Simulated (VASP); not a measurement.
# AlIn3Sb4 (Cm) in VASP: notebook

The runs below take AlIn3Sb4 through band structure, with PBEsol, LDA.

All numbers are computed with VASP 6.6.1; they aren't measurements. Logs are shortened: lines on timing, memory, paths and dates and some standing lists are left out, and cuts for length are marked.

### Step 1. Starting point

It takes space group Cm (No. 8, monoclinic). Conventional cell: a = 15.294 Å, b = 4.611 Å, c = 7.987 Å, α = 90.00°, β = 100.02°, γ = 90.00°. In (site symmetry m) has 4 Sb at 2.82 Å as nearest neighbours. Around In (site symmetry m) lie 4 Sb at 2.82 Å. In (site symmetry m) is surrounded by 4 Sb at 2.82 Å. Around Al (site symmetry m) lie 4 Sb at 2.82 Å. Sb (site symmetry m) has 3 In at 2.82 Å and 1 Al at 2.82 Å as nearest neighbours. Around Sb (site symmetry m) lie 2 In at 2.82 Å and 2 Al at 2.82 Å. Around Sb (site symmetry m) lie 4 In at 2.82 Å. Sb (site symmetry m) is surrounded by 3 In at 2.82 Å and 1 Al at 2.82 Å.

The cell comes from a database or a generator and needn't be the stable form of this composition.

### Step 2. Band structure, PBEsol

Input file POSCAR:

```
AlIn3Sb4
1.0
    0.0000000000     -3.2605883200     -3.2605883200
    3.2605883200      6.5211766400     -3.2605883200
    6.5211766400     -3.2605883200      3.2605883200
In Al Sb
3 1 4
Direct
    0.7500000000      0.5000000000      0.2500000000
    0.5000000000      0.0000000000      0.5000000000
    0.2500000000      0.5000000000      0.7500000000
    0.0000000000      0.0000000000      0.0000000000
    0.8125000000      0.6250000000      0.9375000000
    0.5625000000      0.1250000000      0.1875000000
    0.3125000000      0.6250000000      0.4375000000
    0.0625000000      0.1250000000      0.6875000000
```

Input file INCAR.step1:

```
PREC = Accurate
ENCUT = 520
EDIFF = 1E-6
ISMEAR = 0
SIGMA = 0.02
LREAL = F
LASPH = T
NELM = 100
ALGO = Normal
ISIF = 2
LWAVE = F
LCHARG = T
GGA = PS
NBANDS = 41
KPAR = 2
```

Input file KPOINTS.step1:

```
regular mesh
0
Gamma
  8 8 4
```

Input file INCAR.step2:

```
PREC = Accurate
ENCUT = 520
EDIFF = 1E-6
ISMEAR = 0
SIGMA = 0.05
LREAL = F
LASPH = T
NELM = 100
ALGO = Normal
ISIF = 2
LWAVE = F
LCHARG = F
GGA = PS
NBANDS = 41
ICHARG = 11
KPAR = 2
```

Input file KPOINTS.step2:

```
path GYFLI,I1ZF1,YX1,XGN,MG
20
line-mode
reciprocal
 0.0000000000  0.0000000000  0.0000000000  G
 0.0000000000 -0.5000000000  1.0000000000  Y

 0.0000000000 -0.5000000000  1.0000000000  Y
 0.0000000000  0.2031250000  1.2812500000  F

 0.0000000000  0.2031250000  1.2812500000  F
 0.0000000000 -0.5000000000  0.5000000000  L

 0.0000000000 -0.5000000000  0.5000000000  L
 0.4687500000 -0.7343750000  0.5000000000  I

 0.5312500000 -0.2656250000 -0.5000000000  I1
 0.0000000000  0.0000000000 -0.5000000000  Z

 0.0000000000  0.0000000000 -0.5000000000  Z
 0.0000000000 -1.2031250000 -0.2812500000  F1

 0.0000000000 -0.5000000000  1.0000000000  Y
 0.3125000000 -0.6562500000  1.0000000000  X1

 0.6875000000 -0.3437500000  0.0000000000  X
 0.0000000000  0.0000000000  0.0000000000  G

 0.0000000000  0.0000000000  0.0000000000  G
 0.5000000000 -0.5000000000  0.5000000000  N

 0.5000000000 -0.5000000000  0.0000000000  M
 0.0000000000  0.0000000000  0.0000000000  G
```

Potentials or basis: VASP PAW PBE potentials, release 64 (In_d, Al, Sb).

Command:

```
$ cat potpaw_PBE.64/In_d/POTCAR potpaw_PBE.64/Al/POTCAR potpaw_PBE.64/Sb/POTCAR > POTCAR
$ cp INCAR.step1 INCAR
$ cp KPOINTS.step1 KPOINTS
$ mpirun -np 2 vasp_std > vasp.out
$ cp INCAR.step2 INCAR
$ cp KPOINTS.step2 KPOINTS
$ mpirun -np 2 vasp_std > vasp.out
```

OUTCAR:

```text
PREC = Accurate
   ENCUT = 520
   EDIFF = 1E-6
   ISMEAR = 0
   LREAL = F
   LASPH = T
   NELM = 100
   ISIF = 2
   GGA = PS
   ICHARG = 11

 ion  position               nearest neighbor table
   1  0.750  0.500  0.250-   7 2.82   5 2.82   6 2.82   7 2.82
   2  0.500  0.000  0.500-   8 2.82   6 2.82   7 2.82   8 2.82
   3  0.250  0.500  0.750-   5 2.82   5 2.82   7 2.82   8 2.82
   4  0.000  0.000  0.000-   6 2.82   5 2.82   6 2.82   8 2.82
   5  0.812  0.625  0.938-   1 2.82   3 2.82   4 2.82   3 2.82
   6  0.562  0.125  0.188-   1 2.82   2 2.82   4 2.82   4 2.82
   7  0.312  0.625  0.438-   1 2.82   2 2.82   3 2.82   1 2.82
   8  0.062  0.125  0.688-   2 2.82   3 2.82   4 2.82   2 2.82

  LATTYP: Found a base centered monoclinic cell.
 ALAT       =    15.2935148424
 B/A-ratio  =     0.3015113446
 C/A-ratio  =     0.5222329679
 COS(beta)  =    -0.1740776560

  Lattice vectors:

 A1 = (   3.2605883200,   3.2605883200,  -6.5211766400)
 A2 = (   3.2605883200,   6.5211766400,  -3.2605883200)
 A3 = (   6.5211766400,  -3.2605883200,   3.2605883200)

Analysis of symmetry for initial positions (statically):
=====================================================================
 Subroutine PRICEL returns:
 Original cell was already a primitive cell.

 Routine SETGRP: Setting up the symmetry group for a
 base centered monoclinic supercell.

 Subroutine GETGRP returns: Found  2 space group operations
 (whereof  2 operations were pure point group operations)
 out of a pool of  4 trial point group operations.

The static configuration has the point symmetry C_1h.

Analysis of symmetry for dynamics (positions and initial velocities):
=====================================================================
 Subroutine PRICEL returns:
 Original cell was already a primitive cell.

 Routine SETGRP: Setting up the symmetry group for a
 base centered monoclinic supercell.

 Subroutine GETGRP returns: Found  2 space group operations
 (whereof  2 operations were pure point group operations)
 out of a pool of  4 trial point group operations.

The dynamic configuration has the point symmetry C_1h.

 Subroutine INISYM returns: Found  2 space group operations
 (whereof  2 operations are pure point group operations),
 and found     1 'primitive' translations

----------------------------------------------------------------------------------------

                                     Primitive cell

  volume of cell :     277.3179

  direct lattice vectors                    reciprocal lattice vectors
     0.000000000 -3.260588320 -3.260588320     0.038336640 -0.115009919 -0.191683199
     3.260588320  6.521176640 -3.260588320     0.076673280  0.076673280 -0.076673280
     6.521176640 -3.260588320  3.260588320     0.115009919 -0.038336640  0.038336640

  length of vectors
     4.611168223  7.986777645  7.986777645     0.226802620  0.132802016  0.127148250

  position of ions in fractional coordinates (direct lattice)
     0.750000000  0.500000000  0.250000000
     0.500000000  0.000000000  0.500000000
     0.250000000  0.500000000  0.750000000
     0.000000000  0.000000000  0.000000000
     0.812500000  0.625000000  0.937500000
     0.562500000  0.125000000  0.187500000
     0.312500000  0.625000000  0.437500000
     0.062500000  0.125000000  0.687500000

  ion indices of the primitive-cell ions
   primitive index   ion index
                 1           1
                 2           2
                 3           3
                 4           4
                 5           5
                 6           6
                 7           7
                 8           8

----------------------------------------------------------------------------------------

 KPOINTS: path GYFLI,I1ZF1,YX1,XGN,MG

Interpolating k-points between supplied coordinates.

 Line segments in fractional coordinates (reciprocal lattice):
    0.000000  0.000000  0.000000  ...  0.000000 -0.500000  1.000000
    0.000000 -0.500000  1.000000  ...  0.000000  0.203125  1.281250
    0.000000  0.203125  1.281250  ...  0.000000 -0.500000  0.500000
    0.000000 -0.500000  0.500000  ...  0.468750 -0.734375  0.500000
    0.531250 -0.265625 -0.500000  ...  0.000000  0.000000 -0.500000
    0.000000  0.000000 -0.500000  ...  0.000000 -1.203125 -0.281250
    0.000000 -0.500000  1.000000  ...  0.312500 -0.656250  1.000000
    0.687500 -0.343750  0.000000  ...  0.000000  0.000000  0.000000
    0.000000  0.000000  0.000000  ...  0.500000 -0.500000  0.500000
    0.500000 -0.500000  0.000000  ...  0.000000  0.000000  0.000000

 Generated    20 points on each line segment, for a total of    200 k-points:

 Following reciprocal coordinates:
            Coordinates               Weight
  0.000000  0.000000  0.000000      0.005000
  0.000000 -0.026316  0.052632      0.005000
  0.000000 -0.052632  0.105263      0.005000
  0.000000 -0.078947  0.157895      0.005000
  0.000000 -0.105263  0.210526      0.005000
  0.000000 -0.131579  0.263158      0.005000
[... 16 lines left out ...]
  0.000000 -0.425987  1.029605      0.005000
  0.000000 -0.388980  1.044408      0.005000
 [... further k-points ...]
   k-points           NKPTS =    200   k-points in BZ     NKDIM =    200   number of bands    NBANDS=     41
   number of dos      NEDOS =    301   number of ions     NIONS =      8
   total plane-waves  NPLWV = 129600
   dimension x,y,z NGX =    36 NGY =   60 NGZ =   60
   dimension x,y,z NGXF=    72 NGYF=  120 NGZF=  120
   ions per type =               3   1   4
   NGX,Y,Z   is equivalent  to a cutoff of  12.98, 12.49, 12.49 a.u.
   NGXF,Y,Z  is equivalent  to a cutoff of  25.96, 24.98, 24.98 a.u.
 SYSTEM =  unknown system
   PREC   = accura    normal or accurate (medium, high low for compatibility)
   ISTART =      0    job   : 0-new  1-cont  2-samecut
   ICHARG =     11    charge: 1-file 2-atom 10-const
   ISPIN  =      1    spin polarized calculation?
   LNONCOLLINEAR =      F non collinear calculations
   LSORBIT =      F    spin-orbit coupling
   LASPH  =      T    aspherical Exc in radial PAW
   ENCUT  =  520.0 eV  38.22 Ry    6.18 a.u.   8.57 14.85 14.85*2*pi/ulx,y,z
   NELM   =    100;   NELMIN=  2; NELMDL=  0     # of ELM steps
   EDIFF  = 0.1E-05   stopping-criterion for ELM
   LREAL  =      F    real-space projection
   EDIFFG = 0.1E-04   stopping-criterion for IOM
   NSW    =      0    number of steps for IOM
   IBRION =     -1    ionic relax: 0-MD 1-quasi-New 2-CG
   NFREE  =      0    steps in history (QN), initial steepest desc. (CG)
   ISIF   =      2    stress and relaxation
   ISYM   =      2    0-nonsym 1-usesym 2-fastsym
   POTIM  = 0.5000    time-step for ionic-motion
   TEBEG  =    0.0;   TEEND  =   0.0 temperature during run
   PSTRESS=    0.0 pullay stress
   NELECT =      62.0000    total number of electrons
   NUPDOWN=      -1.0000    fix difference up-down
   EMIN   =  10.00;   EMAX   =-10.00  energy-range for DOS
   EFERMI =   0.00;   METHOD = LEGACY
   ISMEAR =     0;   SIGMA  =   0.05  broadening in eV -4-tet -1-fermi 0-gaus
   EFERMI_NEDOS =   21; number of points for ismear=-14 and -15
   IALGO  =     38    algorithm
   IMIX   =      4    mixing-type and parameters
     AMIX     =   0.40;   BMIX     =  1.00
     AMIX_MAG =   1.60;   BMIX_MAG =  1.00
  volume/ion in A,a.u.               =      34.66       233.93
  Fermi-wavevector in a.u.,A,eV,Ry     =   0.993603  1.877637 13.432302  0.987246
  Thomas-Fermi vector in A             =   2.125496
   LORBIT       =      0    0 simple, 1 ext, 2 COOP (PROOUT), +10 PAW based schemes
   GGA     = PS    functional components
   LHFCALC =     F    Hartree Fock is set to
   AEXX    =    0.0000 exact exchange contribution
   IVDW    =     0    specifies the selected vdW correction
   LEPSILON=     F    determine dielectric tensor
   LRPA    =     F    only Hartree local field effects (RPA)
 non-spin polarized calculation
 Gauss-broadening in eV      SIGMA  =   0.05
  energy-cutoff  :      520.00
  volume of cell :      277.32
 maximum number of plane-waves:      7520
 NGX is ok and might be reduce to    36

 number of electron      62.0000004 magnetization

 Free energy of the ion-electron system (eV)
  ---------------------------------------------------
  ext. energy  EPLUGINS =         0.00000000
  ---------------------------------------------------
  free energy    TOTEN  =       -27.92205766 eV

  energy without entropy =      -27.91983479  energy(sigma->0) =      -27.92094623

 E-fermi :   4.3768     XC(G=0):  -8.6193

 val. band max:        4.3495919319   @ k =   0.0000   0.0000   0.0000
 cond. band min:       4.4731881931   @ k =   0.0000  -0.0189   1.0345
 fundamental gap:      0.1235962612
 Fermi energy:         4.3767999253

 k-point     1 :       0.0000    0.0000    0.0000
  band No.  band energies     occupation
      1     -10.1316      2.00000
      2     -10.1147      2.00000
      3     -10.0997      2.00000
      4     -10.0704      2.00000
      5     -10.0687      2.00000
      6     -10.0632      2.00000
[... 33 lines left out ...]
     40       8.0721      0.00000
     41       8.0899      0.00000

 k-point     2 :       0.0000   -0.0263    0.0526
  band No.  band energies     occupation
      1     -10.1315      2.00000
      2     -10.1148      2.00000
      3     -10.0996      2.00000
      4     -10.0703      2.00000
      5     -10.0688      2.00000
      6     -10.0632      2.00000
[... 33 lines left out ...]
     40       8.0681      0.00000
     41       8.1069      0.00000

 k-point     3 :       0.0000   -0.0526    0.1053
  band No.  band energies     occupation
      1     -10.1311      2.00000
      2     -10.1150      2.00000
      3     -10.0993      2.00000
      4     -10.0700      2.00000
      5     -10.0691      2.00000
      6     -10.0631      2.00000
[... 875 lines left out ...]
      2     -10.1074      2.00000
      3     -10.0975      2.00000
      4     -10.0754      2.00000
      5     -10.0663      2.00000
      6     -10.0636      2.00000
[... 33 lines left out ...]
     40       8.0851      0.00000
     41       8.1214      0.00000

 k-point    24 :       0.0000   -0.3890    1.0444
  band No.  band energies     occupation
      1     -10.1371      2.00000
      2     -10.1078      2.00000
      3     -10.0978      2.00000
      4     -10.0749      2.00000
      5     -10.0669      2.00000
      6     -10.0636      2.00000
[... 33 lines left out ...]
     40       8.0637      0.00000
     41       8.2135      0.00000

 [... further k-points ...]

------------------------ aborting loop because EDIFF is reached ----------------------------------------

  FORCE on cell =-STRESS in cart. coord.  units (eV):
  Direction    XX          YY          ZZ          XY          YZ          ZX
  --------------------------------------------------------------------------------------
  -------------------------------------------------------------------------------------
  Total        1.5289913      3.9528677      3.9528677     -0.5177676      5.7009817      0.5177677
  in kB        8.8335998     22.8373111     22.8373111     -2.9913525     32.9368710      2.9913526
  external PRESSURE =      18.1694073 kB  Pullay stress =       0.0000000 kB

 VOLUME and BASIS-vectors are now :
 -----------------------------------------------------------------------------
  energy-cutoff  :      520.00
  volume of cell :      277.32
      direct lattice vectors                 reciprocal lattice vectors
     0.000000000 -3.260588320 -3.260588320     0.038336640 -0.115009919 -0.191683199
     3.260588320  6.521176640 -3.260588320     0.076673280  0.076673280 -0.076673280
     6.521176640 -3.260588320  3.260588320     0.115009919 -0.038336640  0.038336640

 POSITION                                       TOTAL-FORCE (eV/Angst)
 -----------------------------------------------------------------------------------
      3.26059      0.00000     -3.26059        -0.266075     -0.009764      0.009764
      3.26059     -3.26059      0.00000        -0.269731     -0.053138      0.053138
      6.52118      0.00000      0.00000        -0.257564     -0.016695      0.016695
      0.00000      0.00000      0.00000        -0.133486     -0.035472      0.035472
      8.15147     -1.63029     -1.63029         0.685698      0.439480     -0.439480
      1.63029     -1.63029     -1.63029        -0.722340      0.025857     -0.025857
      4.89088      1.63029     -1.63029         0.280740      0.026497     -0.026497
      4.89088     -1.63029      1.63029         0.682757     -0.376765      0.376765
 -----------------------------------------------------------------------------------
    total drift:                                0.076979      0.001347     -0.001351

  FREE ENERGIE OF THE ION-ELECTRON SYSTEM (eV)
  ---------------------------------------------------
  free  energy   TOTEN  =       -27.9220576647 eV

  energy  without entropy=      -27.9198347912  energy(sigma->0) =      -27.92094623
```

Wall time 8.6 min (2 MPI ranks of Intel Xeon 6975P-C (Granite Rapids), shared host); peak memory 1.7 GiB.

What came out:

| Item | Value |
| --- | --- |
| Band gap along the path | none (metal or under the smearing width) |

Levels at the corners of the path, in eV from the Fermi level:
```tsv
point	band 28	band 29	band 30	band 31	band 32	band 33	band 34	band 35
Γ	-0.93	-0.22	-0.01	-0.01	0.00	0.53	1.67	1.79
Y	-0.61	-0.60	-0.49	-0.49	0.53	0.86	0.87	1.31
Y	-0.61	-0.60	-0.49	-0.49	0.53	0.86	0.87	1.31
F	-1.00	-0.87	-0.73	-0.71	1.17	1.52	1.61	1.79
F	-1.00	-0.87	-0.73	-0.71	1.17	1.52	1.61	1.79
L	-1.63	-1.56	-0.63	-0.55	1.55	1.57	1.66	1.72
L	-1.63	-1.56	-0.63	-0.55	1.55	1.57	1.66	1.72
I	-1.90	-1.86	-1.19	-1.15	1.37	1.43	1.49	1.53
I1	-1.90	-1.86	-1.19	-1.15	1.37	1.43	1.49	1.53
Z	-1.00	-0.95	-0.90	-0.86	1.74	1.78	1.84	1.90
Z	-1.00	-0.95	-0.90	-0.86	1.74	1.78	1.84	1.90
F1	-1.00	-0.87	-0.73	-0.71	1.17	1.52	1.61	1.79
Y	-0.61	-0.60	-0.49	-0.49	0.53	0.86	0.87	1.31
X1	-1.81	-1.62	-1.32	-1.27	1.71	2.13	2.20	2.60
X	-1.81	-1.62	-1.32	-1.27	1.71	2.13	2.20	2.60
Γ	-0.93	-0.22	-0.01	-0.01	0.00	0.53	1.67	1.79
Γ	-0.93	-0.22	-0.01	-0.01	0.00	0.53	1.67	1.79
N	-1.64	-1.60	-0.93	-0.93	0.53	1.30	1.31	1.68
M	-2.07	-2.05	-1.39	-1.36	2.22	2.30	2.32	2.41
Γ	-0.93	-0.22	-0.01	-0.01	0.00	0.53	1.67	1.79
```

Caveat: the log is that of the step along the path at fixed density, whose energy, stress, charges and moments have no meaning; the PAW data sets were made with another functional, which shifts forces and pressure a little; spin-orbit coupling is left out, which moves the levels of the heavy elements.

[end of part 1 of 2]
